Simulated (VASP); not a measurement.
Given:

```
Yb
1.0
    0.00000     2.69403     2.69403
    2.69403     0.00000     2.69403
    2.69403     2.69403     0.00000
Yb
1
Direct
  0.00000   0.00000   0.00000
```

The numbers are results of PBE GGA with D3 dispersion (Becke-Johnson damping), VASP's PBE PAW potentials (set 64) (plane waves; VASP 6.6.1), not measurements. Settings: 520 eV cut-off, 9×9×9 Γ-centred mesh, Gaussian smearing of 0.050 eV, potentials Yb_2.

The 4f electrons are frozen in the core of the lanthanide potential, so the filled 4f levels are missing from the bands.

**Question.** The job: Yb (fcc), 1 atom, PBE-D3(BJ), static run, 520 eV, 9×9×9 Γ-centred mesh. Roughly how much core time does it take on a busy server core?

**Answer.** About 6 core-seconds (one run on a shared machine, a rough figure). It had 35 irreducible k-points, 8 bands, up to 1067 plane waves and 11 electronic steps.

The solid is elemental Yb in the fcc structure. This cell is one point of a volume scan, at 1.06 of the reference volume.
